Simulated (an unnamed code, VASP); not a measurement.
# AlN in two plane-wave programs, part 2 of 2

Aim: how closely do two programs agree when they are given the same cell, functional and k mesh? The cell is generated by rule, not measured, and may not be a known phase. The cell is taken from a series of runs on this material, whose earlier steps may have relaxed, scaled, displaced or heated it; both programs get it as it stands.

VASP 6.6.1 and the unnamed code.

So far: The structure; VASP: relaxation of cell and atoms, PBEsol.

The structure was built from a prototype and need not be the compound's stable phase.

## 3. The unnamed code: relaxation of cell and atoms, PBEsol

Level of this step: the unnamed code beside VASP: Kohn-Sham DFT, plane waves, PBEsol (unnamed code).

The unnamed code runs on its PAW soft_1 files.

The same cell, functional and mesh now go to the unnamed code, which takes its cutoff from its data sets.

File input.yaml:

```yaml
crystal:
  lattice:
    - [4.0445563384, 0.0, 0.0]
    - [0.0, 4.0445563384, 0.0]
    - [0.0, 0.0, 4.0445563384]
  atoms:
    - { symbol: "N", position: [0.5, 0.5, 0.5] }
    - { symbol: "N", position: [0.0, 0.0, 0.5] }
    - { symbol: "N", position: [0.0, 0.5, 0.0] }
    - { symbol: "N", position: [0.5, 0.0, 0.0] }
    - { symbol: Al, position: [0.0, 0.0, 0.0] }
    - { symbol: Al, position: [0.5, 0.5, 0.0] }
    - { symbol: Al, position: [0.5, 0.0, 0.5] }
    - { symbol: Al, position: [0.0, 0.5, 0.5] }
kpoints:
  mp_grid: { grid: [6, 6, 6] }
hamiltonian:
  xc: pbesol
  pseudopotentials: { kind: paw, paw: { folder: soft_1 }, xc_functional: pbe }
scf:
  occupations: { method: fixed }
output:
  forces: true
  stress: true
  eigenvalues: true
relax:
  adjacent_minimum: "off"
  f_tol: 0.001
  max_steps: 60
  cell: { stress_tol: 0.01 }
```

Launch:

```console
$ dft run input.yaml --threads 4 --pin off --max-ram 16384MiB --backend cpu --events-out ev --progress --plain --runs-dir out
```

Numbers of over 12 decimals in the logs are rounded to 6 here.

The log of the run:

```text
Engine: dft, aarch64-unknown-linux-gnu
Pseudopotentials: kind: paw
Pseudopotential: N, paw, valence charge 5, recommended cutoff 420 eV (normal), soft_1/N.paw
Pseudopotential: Al, paw, valence charge 3, recommended cutoff 420 eV (normal), soft_1/Al.paw
Functional definition: PBEsol
  exchange = pbesol_x
  correlation = pbesol_c
Crystal: 8 atoms, lattice volume = 66.163 Å³
Basis set: ecut = 420 eV, 1309 PW (Γ), exchange–correlation on 60×60×60 points (8 copies of the dense FFT grid, shifted against one another)
Bands: 24, of which v1, the nominal top of the filled ones, is band 16 counted from 1 (15 counted from 0)
Symmetry: 192 space group operations
Space group: Fm-3m (ITA 225), of the structure as read, at distance tolerance 4.0e-5 Å
k-points: 20 of 216
Non-local potential: N, projectors of the file, l = 0: 2, l = 1: 2, l = 2: 1
Non-local potential: Al, projectors of the file, l = 0: 2, l = 1: 2, l = 2: 1
PAW form: soft (Blöchl's): semilocal exchange-correlation on the pseudo side does not see the compensation charge
PAW frozen core: N, regenerated for the run's functional, and the local potential with it (the file was generated under x = pbe(κ = 0.804, μ = 0.219515), c = pbe(β = 0.066725))
PAW frozen core: Al, regenerated for the run's functional, and the local potential with it (the file was generated under x = pbe(κ = 0.804, μ = 0.219515), c = pbe(β = 0.066725))
PAW one-centre angular grid: N, 110 points (default); XC on 64 Gauss nodes
PAW one-centre angular grid: Al, 110 points (default); XC on 64 Gauss nodes
Initial density: superposition of atomic densities (chi_scale 0.1, normalization cell, long waves kept (reshape's long-wave potential 0.00 eV rms))
Initial wavefunctions: pseudopotential atomic-orbital guess
Functional: x = pbesol(κ = 0.804, μ = 0.123457), c = pbesol(β = 0.046)
SCF iter   1: F=—  HF=-3626.889462 eV  |F-HF|=—  |Δ(HF+E_count)|=         —  Δρ=1.24e-1  dr2=1.15e1  ethr=3.10e-3  ⟨swp⟩=4.3  Hψ=2028  notcnv=0  defer=87
preconditioner: auto → Resta (q_TF=auto, 2.417 Å⁻¹)  ε∞=3.8  [insulator: Δε(μ)=6.450 eV  Ē_g=15.502 eV  n_scr=18 (ndim 8)  ℏωp=25.8 eV  f_vac=0.000  ε∞_Penn≈3.8]
SCF iter   2: F=—  HF=-3623.340098 eV  |F-HF|=—  |Δ(HF+E_count)|=    3.55e0  Δρ=4.17e-2  dr2=7.28e-1  ethr=3.10e-3  ⟨swp⟩=2.5  Hψ=1076  notcnv=0  defer=88
SCF iter   3: F=—  HF=-3623.091247 eV  |F-HF|=—  |Δ(HF+E_count)|=   2.49e-1  Δρ=2.10e-2  dr2=1.69e-1  ethr=2.28e-3  ⟨swp⟩=1.4  Hψ=474  notcnv=0  defer=80
SCF iter   4: F=—  HF=-3623.027888 eV  |F-HF|=—  |Δ(HF+E_count)|=   6.34e-2  Δρ=1.44e-3  dr2=7.84e-4  ethr=5.29e-4  ⟨swp⟩=2.5  Hψ=587  notcnv=0  defer=97
SCF iter   5: F=—  HF=-3623.027816 eV  |F-HF|=—  |Δ(HF+E_count)|=   7.18e-5  Δρ=1.65e-4  dr2=1.16e-5  ethr=2.45e-6  ⟨swp⟩=2.3  Hψ=807  notcnv=0  defer=103
SCF iter   6: F=—  HF=-3623.028600 eV  |F-HF|=—  |Δ(HF+E_count)|=   7.83e-4  Δρ=1.27e-5  dr2=4.80e-8  ethr=3.13e-10  ⟨swp⟩=10.9  Hψ=3092  notcnv=0
SCF iter   7: F=-3623.028600 eV  HF=-3623.028600 eV  |F-HF|=1.53e-10  |Δ(HF+E_count)|=   6.55e-9  Δρ=1.14e-6  dr2=4.27e-10  ethr=1.50e-10  ⟨swp⟩=1.7  Hψ=1340  notcnv=0
SCF 1 converged in 7 iterations: F = -3623.028600 eV  dr2 = 4.27e-10
  greatest PAW one-centre occupation: 0.784 electrons in one spin orbital (limit 2), on the N atom at site 3 (counted from 0), in its partial waves of l = 0
relax step   1: F+E_penalty+E_count = -3623.02859952 eV  Δ(F+E_penalty+E_count) = +0.000e0 eV  max|allowed force component| = 1.388e-29 eV/Å  Δτ_max = 0.0000 Å  P = -0.009 GPa  Ω = 66.163 Å³  (7 SCF iters, dr2 threshold 1.00e-7 eV, accepted)
Initial density: handed on by an earlier stage of this run
Initial wavefunctions: pseudopotential atomic-orbital guess (no wavefunctions were taken with the density)
iter 1 solved again at ethr=3.53e-8 eV; its pass at ethr=3.10e-3 eV (dr2=1.13e-5 eV) is discarded
SCF iter   1: F=—  HF=-3623.027813 eV  |F-HF|=—  |Δ(HF+E_count)|=         —  Δρ=6.57e-6  dr2=9.81e-9  ethr=3.53e-8  ⟨swp⟩=3.2  Hψ=3288  notcnv=0  defer=93
preconditioner: auto → Resta (q_TF=auto, 2.417 Å⁻¹)  ε∞=4.1  [insulator: Δε(μ)=4.550 eV  Ē_g=14.609 eV  n_scr=18 (ndim 8)  ℏωp=25.8 eV  f_vac=0.000  ε∞_Penn≈4.1]
SCF iter   2: F=—  HF=-3623.028600 eV  |F-HF|=—  |Δ(HF+E_count)|=   7.86e-4  Δρ=2.70e-6  dr2=1.95e-9  ethr=3.07e-11  ⟨swp⟩=3.2  Hψ=955  notcnv=0  defer=85
SCF iter   3: F=—  HF=-3623.028600 eV  |F-HF|=—  |Δ(HF+E_count)|=  2.15e-10  Δρ=1.76e-6  dr2=6.43e-10  ethr=6.09e-12  ⟨swp⟩=1.9  Hψ=649  notcnv=0  defer=85
SCF iter   4: F=—  HF=-3623.028600 eV  |F-HF|=—  |Δ(HF+E_count)|=  2.84e-10  Δρ=9.21e-7  dr2=1.73e-10  ethr=2.01e-12  ⟨swp⟩=1.0  Hψ=421  notcnv=0  defer=85
SCF iter   5: F=—  HF=-3623.028600 eV  |F-HF|=—  |Δ(HF+E_count)|=  1.10e-10  Δρ=1.31e-7  dr2=3.74e-12  ethr=1.00e-12  ⟨swp⟩=1.9  Hψ=612  notcnv=0  defer=85
SCF iter   6: F=-3623.028600 eV  HF=-3623.028600 eV  |F-HF|=1.82e-12  |Δ(HF+E_count)|=  9.09e-13  Δρ=8.53e-8  dr2=1.56e-12  ethr=1.00e-12  ⟨swp⟩=12.8  Hψ=2483  notcnv=0
SCF 2 converged in 6 iterations: F = -3623.028600 eV  dr2 = 1.56e-12
relax step   2: F+E_penalty+E_count = -3623.02859952 eV  Δ(F+E_penalty+E_count) = -7.822e-11 eV  max|allowed force component| = 6.353e-30 eV/Å  Δτ_max = 0.0000 Å  P = -0.009 GPa  Ω = 66.163 Å³  stress off target by 8.67e-3 GPa  SCF on the basis re-selected at this cell (its energy is not comparable with the rows above)  (6 SCF iters)
basis re-selected at this cell: Δ(F+E_penalty+E_count) = -7.822e-11 eV, ΔP = -0.000 GPa vs the last step (what re-selecting the basis moved, of the pressure what is left beyond the Pulay correction that the steps carried, after the strain that the cell walked since its last selection, with what the two solves' SCF thresholds leave and, on support functions, any second-order correction that the steps lacked; it is no  [...]
SCF converged after 6 iterations
Free energy (F): -3623.028600 eV
Harris-Foulkes:  -3623.028600 eV  (|F-HF|=1.82e-12)
Internal energy: -3623.028600 eV  (E = F + TS)
E sigma→0 (E₀):  -3623.028600 eV
Fermi energy:    11.122332 eV
--- Per-component energies (eV) ---
  E_band       = 151.768995
  E_kinetic    = 638.538704
  E_local      = -619.131377  (includes V_loc(G=0)·N_el)
  E_nonlocal   = 174.714128
  E_hartree    = 243.645446
  E_xc         = -397.927114
  E_vxc        = -434.253194  (∫ρ·V_xc dr)
  E_paw        = -2320.294715  (= ΣΔE_a)
  E_vpaw       = -95.393445  (= ΣTr[D̂ρ^β])
  E_aug_tail   = 0.003306  (compensation charges beyond the density's cutoff)
  E_ewald      = -1342.765928
  E_core_change = 0.188951  (= ΣΔE_core)
  E_smearing   = -0.000000  (= −TS)
  E_closure    = -0.000000  (closes the sum)
  Σ components = -3623.028600   (vs F -3623.028600, Δ=0.00e0)
--- Forces (eV/Å), atoms counted from 1 ---
  atom   1  N      0.00000000    -0.00000000     0.00000000
  atom   2  N      0.00000000    -0.00000000    -0.00000000
  atom   3  N      0.00000000    -0.00000000     0.00000000
  atom   4  N      0.00000000    -0.00000000    -0.00000000
  atom   5  Al     0.00000000     0.00000000    -0.00000000
  atom   6  Al    -0.00000000     0.00000000     0.00000000
  atom   7  Al     0.00000000     0.00000000     0.00000000
  atom   8  Al     0.00000000    -0.00000000    -0.00000000
  max |Σ_I F_I| component: 3.66e-29 eV/Å
--- Stress (GPa, compression-positive) ---
       -0.008668      -0.000000      -0.000000
       -0.000000      -0.008668      -0.000000
        0.000000      -0.000000      -0.008668
  P = ⅓ Tr σ = -0.0087 GPa (-0.087 kbar)
--- Band table (eV; the first three rows and the last of 20) ---
  k-point 0: bands = [... 12 lower, 8.3056, 11.1223, 11.1223, 11.1223, 15.6723, 15.6723, 15.6723, 16.2538, ... 4 higher]
  k-point 1: bands = [... 12 lower, 8.4465, 10.4393, 10.8575, 10.8575, 16.1049, 16.3806, 16.3806, 16.4979, ... 4 higher]
  k-point 2: bands = [... 12 lower, 8.8549, 8.9637, 10.2168, 10.2168, 17.2266, 17.3158, 18.0110, 18.0110, ... 4 higher]
  k-point 19: bands = [... 12 lower, 10.0317, 10.0317, 10.0317, 10.0317, 17.1609, 17.1609, 17.1609, 17.1609, ... 4 higher]
--- Relaxed structure (1 steps of the walk, 1 accepted, 1 SCFs on fresh bases) ---
  F+E_penalty+E_count = -3623.02859952 eV   max|allowed force component| = 6.353e-30 eV/Å   (the final SCF, on the basis selected at the relaxed cell)
  cell:  # Å, volume = 66.1626 Å³
    - [4.0445563384, 0.0, 0.0]
    - [0.0, 4.0445563384, 0.0]
    - [0.0, 0.0, 4.0445563384]
  atoms:
    - { symbol: N, position: [0.5, 0.5, 0.5] }
    - { symbol: N, position: [0.0, 0.0, 0.5] }
    - { symbol: N, position: [0.0, 0.5, 0.0] }
    - { symbol: N, position: [0.5, 0.0, 0.0] }
    - { symbol: Al, position: [0.0, 0.0, 0.0] }
    - { symbol: Al, position: [0.5, 0.5, 0.0] }
    - { symbol: Al, position: [0.5, 0.0, 0.5] }
    - { symbol: Al, position: [0.0, 0.5, 0.5] }
```

Run time: 1.5 s. Hardware: 4 threads of Arm Neoverse V1, shared host; peak memory 0.37 GiB.

## 4. Comparison

Known differences besides the potentials themselves: fixed occupations in the unnamed code, narrow Gaussian smearing in VASP; the cutoff is 420 eV in the unnamed code and 600 eV in VASP; the unnamed code makes its cores anew for this functional, VASP keeps those of its PBE data sets; the unnamed code adds a Pulay correction to the stress that steers its cell, VASP none. Total energies have different zeros and are not compared.

Both answers:

```
                                         quantity  unnamed  VASP  difference
                                      volume (Å³)   66.16  66.13     +0.05 %
edge a after relaxation, in the typed setting (Å)   4.045  4.044     +0.02 %
```

## 5. What came out

```json
{
  "difference in volume (relaxation of cell and atoms, PBEsol)": "0.047 %"
}
```

What this shows: The difference in volume is 0.047 % (relaxation of cell and atoms, PBEsol), within the 1.2 % picked in this series as the mark of a large difference, as far as the stopping tolerances let one tell. Such differences can come from data sets, numerical settings and the points named under the comparisons, not from the functional's error against experiment.

[Lines on the potential files, build, host, timing and source positions are cut from VASP's logs without a mark.]

[Logs are printed without paths, hosts, clocks, repeated set-up lines and the standing remarks that a program may print on its own settings, such as how far it seeks lower states.]

[Hosts, paths, dates, database ids (printed as entryN), source tags and the programs' standing remarks are cut or masked in the printed files.]

[VASP runs that did not converge can be left out without a line of their own.]
